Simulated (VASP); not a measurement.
# GaS monolayer and its bilayer, part 2 of 2

What are the lattice, gap and band positions of GaS monolayer, and what does a second sheet change?

VASP 6.6.1, plane waves and PAW; the level of theory is named at each step.

So far. Step 12 (A rigid stacking): Energy at zero smearing: -83.00354 eV.

## Step 13: Relaxing the bilayer

The lowest stacking relaxes at the monolayer's lattice.

INCAR reads:

```
SYSTEM = GaS
PREC = Normal
ENCUT = 350
EDIFF = 1E-07
NELM = 120
ISMEAR = 0
SIGMA = 0.03
LREAL = .FALSE.
ALGO = Normal
METAGGA = R2SCAN
LUSE_VDW = .TRUE.
IVDW_NL = 2
BPARAM = 11.95
CPARAM = 0.0093
LASPH = .TRUE.
NBANDS = 26
LORBIT = 11
LWAVE = .FALSE.
LCHARG = .FALSE.
KPAR = 4
IBRION = 2
NSW = 70
ISIF = 2
EDIFFG = -0.004
POTIM = 0.8
MAXMIX = 40
IDIPOL = 3
LDIPOL = .TRUE.
DIPOL = 0.5 0.5 0.5
```

POSCAR reads:

```
GaS
1.0
    3.5826026901      0.0000000000      0.0000000000
   -1.7913013451      3.1026249413      0.0000000000
    0.0000000000      0.0000000000     29.3060749880
Ga S
4 4
Direct
    0.3333333300      0.6666666700      0.3270138000
    0.3333333300      0.6666666700      0.4101384000
    0.6666666700      0.3333333300      0.5898616000
    0.6666666700      0.3333333300      0.6729862000
    0.6666666700      0.3333333300      0.2900422500
    0.6666666700      0.3333333300      0.4471099400
    0.3333333300      0.6666666700      0.5528900600
    0.3333333300      0.6666666700      0.7099577500
```

KPOINTS reads:

```
Automatic mesh
0
Gamma
12 12 1
0 0 0
```

PAW data sets: Ga and S (PBE family, release 64).

Run with:

```
mpirun -np 4 vasp_std
```

The job ended after 10 min (4 MPI ranks of Intel Xeon 6975P-C (Granite Rapids), shared host; peak memory 1.5 GiB).

Relaxation path:

| step | energy less that of the first step (eV) | largest force (eV/Å) |
| --- | --- | --- |
| 1 | 0.0000 | 0.0550 |
| 2 | -0.0002 | 0.0449 |
| 3 | -0.0002 | 0.0423 |
| 4 | -0.0005 | 0.0230 |
| 5 | -0.0005 | 0.0303 |
| 6 | -0.0005 | 0.0353 |
| 7 | -0.0006 | 0.0282 |
| 8 | -0.0007 | 0.0345 |
| 9 | -0.0008 | 0.0328 |
| 10 | -0.0013 | 0.0281 |
| 11 | -0.0020 | 0.0189 |
| 12 | -0.0025 | 0.0041 |
| 13 | -0.0025 | 0.0039 |

The atoms that moved most (Å):

| atom | dx | dy | dz | length |
| --- | --- | --- | --- | --- |
| S7 | 0.000 | 0.000 | 0.053 | 0.053 |
| S6 | 0.000 | 0.000 | -0.053 | 0.053 |
| Ga1 | 0.000 | 0.000 | -0.051 | 0.051 |
| Ga4 | 0.000 | 0.000 | 0.051 | 0.051 |
| Ga3 | 0.000 | 0.000 | 0.051 | 0.051 |
| Ga2 | 0.000 | 0.000 | -0.051 | 0.051 |
| S5 | 0.000 | 0.000 | -0.050 | 0.050 |
| S8 | 0.000 | 0.000 | 0.050 | 0.050 |

Final coordinates:

```xyz
8
Lattice="3.5826 0.0000 0.0000 -1.7913 3.1026 0.0000 0.0000 0.0000 29.3061" Properties=species:S:1:pos:R:3
Ga    0.0000    2.0684    9.5323
Ga    0.0000    2.0684   11.9687
Ga    1.7913    1.0342   17.3374
Ga    1.7913    1.0342   19.7738
S     1.7913    1.0342    8.4496
S     1.7913    1.0342   13.0503
S     0.0000    2.0684   16.2558
S     0.0000    2.0684   20.8565
```

This step gave:

```
electronic cycles              : 148
free energy (TOTEN)            : -83.0086 eV
Fermi energy                   : -1.649 eV
dipole moment                  : 0, 0, 0 e·Å
gap on the k-mesh              : 2.388 eV
least direct gap on the k-mesh : 2.8 eV
```

The run ended after 13 ionic steps, 0.002 eV below its first step, once the forces on the free atoms met EDIFFG = -0.004.

## Step 14: Levels and bands of the bilayer

The same static run as for one sheet shows what the neighbour does to the levels.

INCAR, as its differences from that of step 13:

```diff
@@ -3,3 +3,3 @@
 ENCUT = 350
-EDIFF = 1E-07
+EDIFF = 1E-06
 NELM = 120
@@ -20,8 +20,2 @@
 KPAR = 4
-IBRION = 2
-NSW = 70
-ISIF = 2
-EDIFFG = -0.004
-POTIM = 0.8
-MAXMIX = 40
 IDIPOL = 3
@@ -29 +23,4 @@
 DIPOL = 0.5 0.5 0.5
+LVHAR = .TRUE.
+LVACPOTAV = .TRUE.
+NEDOS = 1500
```

POSCAR reads:

```
GaS
1.0
    3.5826026901      0.0000000000      0.0000000000
   -1.7913013451      3.1026249413      0.0000000000
    0.0000000000      0.0000000000     29.3060749880
Ga S
4 4
Direct
    0.3333333300      0.6666666700      0.3252661112
    0.3333333300      0.6666666700      0.4084018515
    0.6666666700      0.3333333300      0.5915981485
    0.6666666700      0.3333333300      0.6747338888
    0.6666666700      0.3333333300      0.2883212376
    0.6666666700      0.3333333300      0.4453087248
    0.3333333300      0.6666666700      0.5546912752
    0.3333333300      0.6666666700      0.7116787624
```

KPOINTS is that of step 13.

KPOINTS_OPT reads:

```
Line mode
14
Line-mode
Reciprocal
  0.00000000   0.00000000   0.00000000 GAMMA
  0.50000000   0.00000000   0.00000000 M

  0.50000000   0.00000000   0.00000000 M
  0.33333333   0.33333333   0.00000000 K

  0.33333333   0.33333333   0.00000000 K
  0.00000000   0.00000000   0.00000000 GAMMA
```

Run with:

```
mpirun -np 4 vasp_std
```

Elapsed: 1.8 min, on 4 MPI ranks; peak memory 1.5 GiB; 6.1 min of CPU time.

This step gave:

```
electronic cycles                                 : 24
Fermi energy                                      : -1.694 eV
least gap on mesh and path                        : 2.387 eV
least direct gap on mesh and path                 : 2.8 eV
vacuum levels                                     : 4.387, 4.387 eV
ionisation potentials of the upper and lower face : 6.217, 6.217 eV
electron affinities of the upper and lower face   : 3.830, 3.830 eV
```

Electronic bands along the path, in eV, zero at the valence-band top; v1 is the highest filled band, c1 the lowest empty one:

| point | v4 | v3 | v2 | v1 | c1 | c2 | c3 | c4 |
| --- | --- | --- | --- | --- | --- | --- | --- | --- |
| Γ | -1.12 | -1.12 | -0.70 | -0.02 | 2.78 | 3.10 | 3.86 | 3.96 |
| 0.54 of the way | -1.93 | -1.86 | -0.55 | -0.40 | 3.01 | 3.23 | 3.64 | 3.73 |
| M | -2.33 | -2.13 | -1.70 | -1.47 | 2.39 | 2.59 | 2.77 | 3.08 |
| 0.46 of the way | -2.20 | -2.02 | -1.67 | -1.46 | 2.90 | 2.95 | 3.46 | 3.78 |
| K | -2.05 | -2.05 | -1.67 | -1.67 | 2.52 | 2.77 | 4.09 | 4.09 |
| 0.54 of the way | -2.28 | -2.22 | -0.50 | -0.33 | 3.79 | 3.91 | 4.21 | 4.26 |
| Γ | -1.12 | -1.12 | -0.70 | -0.02 | 2.78 | 3.10 | 3.86 | 3.96 |

Of the projections kept (Ga, S), the largest for each band there; the rest of the weight can lie on other orbitals:

| point | v4 | v3 | v2 | v1 | c1 | c2 | c3 | c4 |
| --- | --- | --- | --- | --- | --- | --- | --- | --- |
| Γ | S 0.78 | S 0.78 | S 0.60 | S 0.64 | Ga 0.55 | Ga 0.52 | Ga 0.74 | Ga 0.74 |
| M | S 0.69 | S 0.78 | Ga 0.62 | Ga 0.62 | Ga 0.63 | Ga 0.66 | Ga 0.70 | Ga 0.70 |
| K | S 0.71 | S 0.71 | Ga 0.69 | Ga 0.69 | Ga 0.68 | Ga 0.64 | Ga 0.69 | Ga 0.69 |
| Γ | S 0.78 | S 0.78 | S 0.60 | S 0.64 | Ga 0.55 | Ga 0.52 | Ga 0.74 | Ga 0.74 |

Zero at the Fermi level. Table of planar average of the electrostatic potential by height:

| height (Å) | planar average of the electrostatic potential (eV) |
| --- | --- |
| 0 | 6.08 |
| 1 | 6.08 |
| 2 | 6.08 |
| 3 | 6.08 |
| 4 | 6.08 |
| 5 | 6.08 |
| 6 | 6.06 |
| 7 | 5.63 |
| 8 | -4.25 |
| 9 | -7.86 |
| 10 | -1.70 |
| 11 | 1.66 |
| 12 | -1.54 |
| 13 | -11.5 |
| 14 | 3.91 |
| 15 | 5.20 |
| 16 | -8.28 |
| 17 | -4.46 |
| 18 | -0.926 |
| 19 | -0.0216 |
| 20 | -2.91 |
| 21 | -9.91 |
| 22 | 4.88 |
| 23 | 6.03 |
| 24 | 6.08 |
| 25 | 6.08 |
| 26 | 6.08 |
| 27 | 6.08 |
| 28 | 6.08 |
| 29 | 6.08 |

Density of states in the PAW spheres, an atom over height of the layer and energy from the Fermi level.

Values in states/eV, 22 rows by 8 columns, each cell a mean:
```
0.00 0.00 0.00 0.00 0.00 0.00 0.00 0.00
0.05 0.04 0.04 0.07 0.07 0.04 0.04 0.05
0.11 0.10 0.10 0.13 0.13 0.10 0.10 0.11
0.28 0.26 0.27 0.26 0.26 0.27 0.26 0.28
0.21 0.21 0.21 0.20 0.20 0.21 0.21 0.21
0.49 0.43 0.42 0.45 0.45 0.42 0.43 0.49
0.51 0.24 0.27 0.59 0.59 0.27 0.24 0.51
0.98 0.35 0.37 0.97 0.97 0.37 0.35 0.98
0.88 0.41 0.39 0.82 0.82 0.39 0.41 0.88
0.61 0.33 0.28 0.52 0.52 0.28 0.33 0.61
0.40 0.28 0.29 0.41 0.41 0.29 0.28 0.40
0.48 0.41 0.42 0.52 0.52 0.42 0.41 0.48
0.30 0.26 0.27 0.35 0.35 0.27 0.26 0.30
0.10 0.09 0.09 0.11 0.11 0.09 0.09 0.10
0.09 0.10 0.10 0.09 0.09 0.10 0.10 0.09
0.05 0.06 0.06 0.05 0.05 0.06 0.06 0.05
0.11 0.14 0.14 0.11 0.11 0.14 0.14 0.11
0.28 0.48 0.45 0.27 0.27 0.45 0.48 0.28
0.30 0.66 0.66 0.30 0.30 0.66 0.66 0.30
0.12 0.34 0.35 0.13 0.13 0.35 0.34 0.12
0.12 0.37 0.39 0.13 0.13 0.39 0.37 0.12
0.00 0.00 0.00 0.00 0.00 0.00 0.00 0.00
```
Columns: height of the layer (Å) from 8.4 to 20.9 (not evenly spaced); rows upwards: energy from the Fermi level (eV) from -7.9 to 0.5.

The map of layer states is cut here 0.5 eV above the Fermi level, so it leaves out the states above that.

The vacuum level lies 6.22 eV above the highest filled level at the upper face; both faces agree, as the slab has next to no dipole.

The program found no field-free point at its default tolerance, but its printed level agrees with the flat part of the planar average.

## Step 15: Putting the energies together

This step: monolayer and bilayer, r2SCAN + rVV10; plane waves and PAW (VASP 6.6.1).

This step runs nothing: it gathers the runs above.

This step gave:

```
polarisability per area of the slab or monolayer : 0.4943 Å
gap with spin orbit                              : 2.827 eV
binding energy                                   : -15.17 meV/Å²
interlayer gap                                   : 3.206 Å
bilayer gap                                      : 2.387 eV
bilayer level below vacuum                       : 6.217 eV
lattice a                                        : 3.583 Å
lattice b                                        : 3.583 Å
thickness                                        : 4.603 Å
monolayer gap                                    : 2.829 eV
ionisation potential at the upper face           : 6.525 eV
```

VASP counts both for electrons: a positive EFIELD is a field along -c, and a positive dipole, in electrons times A, points along -c. Field, by row:

| EFIELD (eV/Å) | dipole along z of the monolayer (e Å) | energy change of the monolayer (eV) |
| --- | --- | --- |
| -0.1 | -0.03815 | -0.001905 |
| 0 | 0 | 0 |
| 0.1 | 0.03815 | -0.001906 |

Rigid sheets, 3.1 Å apart. Stackings, by row:

| stacking | energy above the lowest (meV/Å²) |
| --- | --- |
| turned by 180 degrees, shift 0.00 0.00 | 0 |
| same orientation, shift 0.33 0.67 | 0.001364 |
| turned by 180 degrees, shift 0.67 0.33 | 0.231 |
| turned by 180 degrees, shift 0.33 0.67 | 18.93 |
| same orientation, shift 0.00 0.00 | 19.22 |

The polarisability is the slope of the dipole against the field, as a volume for each unit of area.

## Step 16: What came out

| Item | Value |
| --- | --- |
| lattice a | 3.58 Å |
| monolayer gap | 2.83 eV |
| gap with spin orbit | 2.83 eV |
| binding energy | -15.2 meV/Å² |
| interlayer gap | 3.21 Å |
| bilayer gap | 2.39 eV |
| polarisability per area of the slab or monolayer | 0.494 Å |

In words: The monolayer relaxes to a = 3.583 Å and has a gap of 2.83 eV. The ionisation potential is 6.53 eV at both faces. Of 5 rigid stackings the lowest has the upper sheet turned by 180 degrees and shifted by (0.00, 0.00) in cell vectors, and the highest lies 19.2 meV/Å² above it. Relaxed, the sheets lie 3.21 Å apart and bind by 15.2 meV/Å². The next stacking lies close, and only the lowest was relaxed, so the order could change. The second sheet narrows the gap, to 2.39 eV. All runs are without spin polarisation. The bilayer keeps the monolayer's lattice, and only high-symmetry stackings were tried. Semilocal gaps are too small. Levels against the vacuum, binding and the bilayer's gap are without spin-orbit coupling.

[Lines on the potential files, build, host, timing and source positions are cut from VASP's logs without a mark.]

[Logs are printed without paths, hosts, clocks, repeated set-up lines and the standing remarks that a program may print on its own settings, such as how far it seeks lower states.]

[Hosts, paths, dates, database ids (printed as entryN), source tags and the programs' standing remarks are cut or masked in the printed files.]

[Runs that stopped without an error message from VASP are left out.]

[In band tables of VASP the shares of atoms and orbitals are scaled to a sum of 1 inside the atoms' spheres.]
